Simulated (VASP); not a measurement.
# BePd (P-6m2) in VASP: notebook

The runs below take BePd through single point, relaxation of cell and atoms, with r2SCAN.

All numbers are computed with VASP 6.6.1; they aren't measurements. Logs are shortened: lines on timing, memory, paths and dates and some standing lists are left out, and cuts for length are marked.

### Step 1. The cell of the first run

It takes space group P-6m2 (No. 187, hexagonal). The conventional cell has a = 2.898 Å, b = 2.898 Å, c = 3.245 Å, α = 90.00°, β = 90.00°, γ = 120.00°. Be (site symmetry -6m2) has 6 Pd at 2.33 Å and 6 Be at 2.90 Å within 3.1 Å. Within 3.1 Å of Pd (site symmetry -6m2) lie 6 Be at 2.33 Å and 6 Pd at 2.90 Å.

### Step 2. Single point, r2SCAN

POSCAR

```
BePd
1.0
    2.8984458640      0.0000000000      0.0000000000
   -1.4492229320      2.5101277497      0.0000000000
    0.0000000000      0.0000000000      3.2452463577
Be Pd
1 1
Direct
    0.0000000000      0.0000000000      0.0000000000
    0.6666666667      0.3333333333      0.5000000000
```

INCAR.step1

```
PREC = Accurate
ENCUT = 520
ISMEAR = 0
SIGMA = 0.1
LREAL = False
LASPH = True
NELM = 100
NBANDS = 13
GGA = PE
ALGO = Normal
EDIFF = 1E-4
LWAVE = True
LCHARG = False
```

INCAR.step2

```
PREC = Accurate
ENCUT = 520
EDIFF = 1E-7
ISMEAR = 0
SIGMA = 0.1
LREAL = False
LASPH = True
NELM = 100
ALGO = Normal
ISIF = 2
LWAVE = False
LCHARG = False
METAGGA = R2SCAN
LMIXTAU = True
NBANDS = 13
ISTART = 1
```

KPOINTS

```
Automatic mesh
0
Gamma
  6 6 6
```

Potentials or basis: VASP PAW PBE potentials, release 64 (Be, Pd).

Launch:

```console
cat potpaw_PBE.64/Be/POTCAR potpaw_PBE.64/Pd/POTCAR > POTCAR
cp INCAR.step1 INCAR
mpirun -np 1 vasp_std > vasp.out
cp INCAR.step2 INCAR
mpirun -np 1 vasp_std > vasp.out
```

OUTCAR:

```text
PREC = Accurate
   ENCUT = 520
   EDIFF = 1E-7
   ISMEAR = 0
   LREAL = False
   LASPH = True
   NELM = 100
   ISIF = 2
   METAGGA = R2SCAN
   ISTART = 1

 ion  position               nearest neighbor table
   1  0.000  0.000  0.000-   2 2.33   2 2.33   2 2.33   2 2.33   2 2.33   2 2.33
   2  0.667  0.333  0.500-   1 2.33   1 2.33   1 2.33   1 2.33   1 2.33   1 2.33

  LATTYP: Found a hexagonal cell.
 ALAT       =     2.8984458640
 C/A-ratio  =     1.1196504989

  Lattice vectors:

 A1 = (   2.8984458640,   0.0000000000,   0.0000000000)
 A2 = (  -1.4492229320,   2.5101277497,   0.0000000000)
 A3 = (   0.0000000000,   0.0000000000,   3.2452463577)

Analysis of symmetry for initial positions (statically):
=====================================================================
 Subroutine PRICEL returns:
 Original cell was already a primitive cell.

 Routine SETGRP: Setting up the symmetry group for a
 hexagonal supercell.

 Subroutine GETGRP returns: Found 12 space group operations
 (whereof 12 operations were pure point group operations)
 out of a pool of 24 trial point group operations.

The static configuration has the point symmetry D_3h.

Analysis of symmetry for dynamics (positions and initial velocities):
=====================================================================
 Subroutine PRICEL returns:
 Original cell was already a primitive cell.

 Routine SETGRP: Setting up the symmetry group for a
 hexagonal supercell.

 Subroutine GETGRP returns: Found 12 space group operations
 (whereof 12 operations were pure point group operations)
 out of a pool of 24 trial point group operations.

The dynamic configuration has the point symmetry D_3h.

 Subroutine INISYM returns: Found 12 space group operations
 (whereof 12 operations are pure point group operations),
 and found     1 'primitive' translations

----------------------------------------------------------------------------------------

                                     Primitive cell

  volume of cell :      23.6107

  direct lattice vectors                    reciprocal lattice vectors
     2.898445864  0.000000000  0.000000000     0.345012481  0.199193049  0.000000000
    -1.449222932  2.510127750  0.000000000     0.000000000  0.398386098  0.000000000
     0.000000000  0.000000000  3.245246358     0.000000000  0.000000000  0.308143016

  length of vectors
     2.898445864  2.898445864  3.245246358     0.398386098  0.398386098  0.308143016

  position of ions in fractional coordinates (direct lattice)
     0.000000000  0.000000000  0.000000000
     0.666666667  0.333333333  0.500000000

  ion indices of the primitive-cell ions
   primitive index   ion index
                 1           1
                 2           2

----------------------------------------------------------------------------------------

 KPOINTS: Automatic mesh

Automatic generation of k-mesh.
 Grid dimensions read from file:
 generate k-points for:    6    6    6

 Generating k-lattice:

  Cartesian coordinates                     Fractional coordinates (reciprocal lattice)
     0.057502080  0.033198842  0.000000000     0.166666667  0.000000000  0.000000000
     0.000000000  0.066397683  0.000000000     0.000000000  0.166666667  0.000000000
     0.000000000  0.000000000  0.051357169     0.000000000  0.000000000  0.166666667

  Length of vectors
     0.066397683  0.066397683  0.051357169

  Shift w.r.t. Gamma in fractional coordinates (k-lattice)
     0.000000000  0.000000000  0.000000000

 Subroutine IBZKPT returns following result:
 ===========================================

 Found     28 irreducible k-points:

 Following reciprocal coordinates:
            Coordinates               Weight
  0.000000  0.000000  0.000000      1.000000
  0.166667 -0.000000  0.000000      6.000000
  0.333333  0.000000  0.000000      6.000000
  0.500000 -0.000000  0.000000      3.000000
  0.166667  0.166667  0.000000      6.000000
  0.333333  0.166667  0.000000     12.000000
[... 16 lines left out ...]
  0.166667 -0.000000  0.500000      6.000000
  0.333333  0.000000  0.500000      6.000000
 [... further k-points ...]
   k-points           NKPTS =     28   k-points in BZ     NKDIM =     28   number of bands    NBANDS=     13
   number of dos      NEDOS =    301   number of ions     NIONS =      2
   total plane-waves  NPLWV =  13824
   dimension x,y,z NGX =    24 NGY =   24 NGZ =   24
   dimension x,y,z NGXF=    48 NGYF=   48 NGZF=   48
   ions per type =               1   1
   NGX,Y,Z   is equivalent  to a cutoff of  13.77, 13.77, 12.29 a.u.
   NGXF,Y,Z  is equivalent  to a cutoff of  27.53, 27.53, 24.59 a.u.
 SYSTEM =  unknown system
   PREC   = accura    normal or accurate (medium, high low for compatibility)
   ISTART =      1    job   : 0-new  1-cont  2-samecut
   ICHARG =      0    charge: 1-file 2-atom 10-const
   ISPIN  =      1    spin polarized calculation?
   LNONCOLLINEAR =      F non collinear calculations
   LSORBIT =      F    spin-orbit coupling
   LASPH  =      T    aspherical Exc in radial PAW
   ENCUT  =  520.0 eV  38.22 Ry    6.18 a.u.   5.39  5.39  6.03*2*pi/ulx,y,z
   NELM   =    100;   NELMIN=  2; NELMDL=  0     # of ELM steps
   EDIFF  = 0.1E-06   stopping-criterion for ELM
   LREAL  =      F    real-space projection
   EDIFFG = 0.1E-05   stopping-criterion for IOM
   NSW    =      0    number of steps for IOM
   IBRION =     -1    ionic relax: 0-MD 1-quasi-New 2-CG
   NFREE  =      0    steps in history (QN), initial steepest desc. (CG)
   ISIF   =      2    stress and relaxation
   ISYM   =      2    0-nonsym 1-usesym 2-fastsym
   POTIM  = 0.5000    time-step for ionic-motion
   TEBEG  =    0.0;   TEEND  =   0.0 temperature during run
   PSTRESS=    0.0 pullay stress
   NELECT =      12.0000    total number of electrons
   NUPDOWN=      -1.0000    fix difference up-down
   EMIN   =  10.00;   EMAX   =-10.00  energy-range for DOS
   EFERMI =   0.00;   METHOD = LEGACY
   ISMEAR =     0;   SIGMA  =   0.10  broadening in eV -4-tet -1-fermi 0-gaus
   EFERMI_NEDOS =   21; number of points for ismear=-14 and -15
   IALGO  =     38    algorithm
   IMIX   =      4    mixing-type and parameters
     AMIX     =   0.40;   BMIX     =  1.00
     AMIX_MAG =   1.60;   BMIX_MAG =  1.00
  volume/ion in A,a.u.               =      11.81        79.67
  Fermi-wavevector in a.u.,A,eV,Ry     =   1.306469  2.468868 23.223247  1.706861
  Thomas-Fermi vector in A             =   2.437269
   LORBIT       =      0    0 simple, 1 ext, 2 COOP (PROOUT), +10 PAW based schemes
   METAGGA = R2SCAN    functional components
   LHFCALC =     F    Hartree Fock is set to
   AEXX    =    0.0000 exact exchange contribution
   IVDW    =     0    specifies the selected vdW correction
   LEPSILON=     F    determine dielectric tensor
   LRPA    =     F    only Hartree local field effects (RPA)
 non-spin polarized calculation
 Gauss-broadening in eV      SIGMA  =   0.10
  energy-cutoff  :      520.00
  volume of cell :       23.61
 maximum number of plane-waves:       656
 NGX is ok and might be reduce to    24
   NGX = 11   NGY = 11   NGZ = 13

 number of electron      12.0000001 magnetization

 Free energy of the ion-electron system (eV)
  ---------------------------------------------------
  ext. energy  EPLUGINS =         0.00000000
  ---------------------------------------------------
  free energy    TOTEN  =       -28.02145654 eV

  energy without entropy =      -28.01549668  energy(sigma->0) =      -28.01847661

 E-fermi :   8.5149     XC(G=0): -13.0149

 val. band max:        8.4923858521   @ k =   0.3333   0.1667   0.3333
 cond. band min:       8.7941490212   @ k =   0.1667  -0.0000   0.3333
 fundamental gap:      0.3017631691
 Fermi energy:         8.5149134003

 k-point     1 :       0.0000    0.0000    0.0000
  band No.  band energies     occupation
      1      -0.7361      2.00000
      2       3.3440      2.00000
      3       4.8575      2.00000
      4       4.8575      2.00000
      5       6.2580      2.00000
      6       6.2580      2.00000
      7      11.3639      0.00000
      8      19.2376      0.00000
      9      19.2376      0.00000
     10      20.5585      0.00000
     11      23.8219      0.00000
     12      25.6349      0.00000
     13      25.6349      0.00000

 k-point     2 :       0.1667   -0.0000    0.0000
  band No.  band energies     occupation
      1      -0.0741      2.00000
      2       3.6040      2.00000
      3       4.5696      2.00000
      4       5.3442      2.00000
      5       5.4371      2.00000
      6       6.1577      2.00000
      7      12.8696      0.00000
      8      16.5854      0.00000
      9      17.6333      0.00000
     10      20.6393      0.00000
     11      23.8607      0.00000
     12      26.8652      0.00000
     13      28.1412      0.00000

 k-point     3 :       0.3333    0.0000    0.0000
  band No.  band energies     occupation
      1       1.4626      2.00000
      2       3.5555      2.00000
      3       4.3653      2.00000
      4       4.9697      2.00000
      5       5.9628      2.00000
      6       6.5004      2.00000
      7      12.4434      0.00000
      8      15.4256      0.00000
      9      15.6636      0.00000
     10      20.5438      0.00000
     11      23.9914      0.00000
     12      24.9240      0.00000
     13      27.4235      0.00000
[... 305 lines left out ...]
 k-point    23 :       0.1667   -0.0000    0.5000
  band No.  band energies     occupation
      1       2.5524      2.00000
      2       2.8082      2.00000
      3       4.8430      2.00000
      4       5.4345      2.00000
      5       5.5644      2.00000
      6       6.1374      2.00000
      7       6.9153      2.00000
      8      17.9756      0.00000
      9      19.1106      0.00000
     10      22.6409      0.00000
     11      24.4171      0.00000
     12      27.9445      0.00000
     13      28.3044      0.00000

 k-point    24 :       0.3333    0.0000    0.5000
  band No.  band energies     occupation
      1       2.3733      2.00000
      2       3.1493      2.00000
      3       5.0394      2.00000
      4       5.7700      2.00000
      5       6.6445      2.00000
      6       7.0534      2.00000
      7       7.4934      2.00000
      8      15.8944      0.00000
      9      18.1921      0.00000
     10      18.9887      0.00000
     11      22.2269      0.00000
     12      24.5155      0.00000
     13      27.2438      0.00000

 [... further k-points ...]

------------------------ aborting loop because EDIFF is reached ----------------------------------------

  FORCE on cell =-STRESS in cart. coord.  units (eV):
  Direction    XX          YY          ZZ          XY          YZ          ZX
  --------------------------------------------------------------------------------------
  -------------------------------------------------------------------------------------
  Total        0.0878799      0.0878799      0.0730860      0.0000000      0.0000000      0.0000000
  in kB        5.9633640      5.9633640      4.9594768      0.0000000      0.0000000      0.0000000
  external PRESSURE =       5.6287349 kB  Pullay stress =       0.0000000 kB

 VOLUME and BASIS-vectors are now :
 -----------------------------------------------------------------------------
  energy-cutoff  :      520.00
  volume of cell :       23.61
      direct lattice vectors                 reciprocal lattice vectors
     2.898445864  0.000000000  0.000000000     0.345012481  0.199193049  0.000000000
    -1.449222932  2.510127750  0.000000000     0.000000000  0.398386098  0.000000000
     0.000000000  0.000000000  3.245246358     0.000000000  0.000000000  0.308143016

 POSITION                                       TOTAL-FORCE (eV/Angst)
 -----------------------------------------------------------------------------------
      0.00000      0.00000      0.00000        -0.000000      0.000000      0.000000
      1.44922      0.83671      1.62262         0.000000     -0.000000      0.000000
 -----------------------------------------------------------------------------------
    total drift:                                0.000001     -0.000000      0.000000

  FREE ENERGIE OF THE ION-ELECTRON SYSTEM (eV)
  ---------------------------------------------------
  free  energy   TOTEN  =       -28.0214565411 eV

  energy  without entropy=      -28.0154966760  energy(sigma->0) =      -28.01847661
```

It took 16 s on 1 thread of Intel Xeon 6975P-C (Granite Rapids), shared host; peak memory 0.14 GiB.

Results:

* Free energy: -28.0215 eV
* Pressure: 0.6 GPa
* Band gap on the k mesh: zero (bands 6 and 7 overlap by 3.21 eV)

Stress tensor (GPa, compression positive):
```
0.60 0.00 0.00
0.00 0.60 0.00
0.00 0.00 0.50
```

Caveat: the k points lie up to 0.42 Å⁻¹ apart, too coarse for converged energies and pressures of a metal; the PAW data sets were made with another functional, which shifts forces and pressure a little.

### Step 3. Relaxation of cell and atoms, r2SCAN

This run uses another cell than the first one, of 11.38 Å³/atom.

POSCAR

```
BePd
1.0
    2.5975716367      0.0000000000      0.0000000000
   -1.2987858183      2.2495630255      0.0000000000
    0.0000000000      0.0000000000      3.8949506999
Be Pd
1 1
Direct
    0.6666666667      0.3333333333      0.0000000000
    0.0000000000      0.0000000000      0.5000000000
```

INCAR.step1

```
PREC     = Accurate       # precision mode
ENCUT    = 600            # plane-wave cutoff, eV
ISMEAR   = 0              # smearing method
SIGMA    = 0.1            # smearing width, eV
LREAL    = F              # projectors in reciprocal space
LASPH    = T              # aspherical terms in the spheres
NELM     = 100            # most SCF steps
GGA      = PE             # functional
ALGO     = Normal         # electronic algorithm
EDIFF    = 1E-4           # SCF threshold, eV
LWAVE    = T              # write WAVECAR
LCHARG   = F              # write CHGCAR
```

INCAR.step2

```
PREC     = Accurate       # precision mode
ENCUT    = 600            # plane-wave cutoff, eV
EDIFF    = 1E-7           # SCF threshold, eV
ISMEAR   = 0              # smearing method
SIGMA    = 0.1            # smearing width, eV
LREAL    = F              # projectors in reciprocal space
LASPH    = T              # aspherical terms in the spheres
NELM     = 100            # most SCF steps
ALGO     = Normal         # electronic algorithm
ISIF     = 3              # what is computed and relaxed
LWAVE    = F              # write WAVECAR
LCHARG   = F              # write CHGCAR
METAGGA  = R2SCAN         # meta-GGA
LMIXTAU  = T            
IBRION   = 2              # ionic algorithm
NSW      = 90             # ionic steps
EDIFFG   = -0.04          # ionic threshold
ISTART   = 1
```

KPOINTS

```
Automatic mesh
0
Gamma
  6 6 4
```

Potentials or basis: VASP PAW PBE potentials, release 64 (Be, Pd).

Launch:

```console
cat potpaw_PBE.64/Be/POTCAR potpaw_PBE.64/Pd/POTCAR > POTCAR
cp INCAR.step1 INCAR
mpirun -np 1 vasp_std > vasp.out
cp INCAR.step2 INCAR
mpirun -np 1 vasp_std > vasp.out
```

It took 1.9 min on 1 thread of Intel Xeon 6975P-C (Granite Rapids), shared host; peak memory 0.17 GiB.

It converged, with:

| Item | Value |
| --- | --- |
| Free energy | -28.0727 eV |
| Relaxed volume | 11.76 Å³/atom |
| Relaxed cell | a = 2.822 Å, b = 2.822 Å, c = 3.410 Å, α = 90.00°, β = 90.00°, γ = 120.00° |
| Space group after relaxing (to 0.1 Å) | P-6m2 (No. 187) |
| Energy gained by relaxing | 161.2 meV/atom |
| Ionic steps | 10 |
| Pressure after relaxing | 0.1 GPa |
| Band gap on the k mesh | zero (bands 6 and 7 overlap by 4.08 eV) |

Stress tensor (GPa, compression positive):
```
 0.16  0.00  0.00
 0.00  0.16  0.00
 0.00  0.00 -0.15
```

Step by step:
```tsv
step	energy change (eV)	largest force (eV/Å)	pressure (GPa)	volume (Å³)
1	0.0000	0.0000	11.09	22.76
2	-0.1938	0.0000	-10.45	25.32
3	-0.2039	0.0000	-7.21	24.73
4	-0.2840	0.0000	1.35	23.39
5	-0.0244	0.0000	32.03	20.52
6	-0.2963	0.0000	4.93	22.91
7	-0.3107	0.0000	4.00	23.01
8	-0.3157	0.0000	4.11	22.98
9	-0.3206	0.0000	-1.91	23.79
10	-0.3223	0.0000	0.05	23.51
```

Final structure:
```yaml
crystal:
  lattice:
    - [2.82169, 0.00000, 0.00000]
    - [-1.41085, 2.44366, 0.00000]
    - [0.00000, 0.00000, 3.40970]
  atoms:
    - { symbol: Be, position: [0.66667, 0.33333, 0.00000] }
    - { symbol: Pd, position: [0.00000, 0.00000, 0.50000] }
```

Levels at points of the mesh, in eV from the Fermi level:
```
           k point  band 4  band 5  band 6  band 7  band 8  band 9
(0.00, 0.00, 0.00)   -3.65   -2.19   -2.19    1.70   10.70   11.47
(0.50, 0.00, 0.00)   -2.66   -2.51   -1.08    2.00    6.65    8.18
(0.00, 0.00, 0.50)   -3.51   -2.60   -2.60   -2.49   11.37   11.37
(0.50, 0.00, 0.50)   -2.09   -1.13   -1.05    0.42    5.99    6.34
```

Caveat: the k points lie up to 0.46 Å⁻¹ apart in the final cell, too coarse for converged energies and pressures of a metal; the PAW data sets were made with another functional, which shifts forces and pressure a little.

The gap in the log of VASP goes by the Fermi energy; the results here count the filled bands.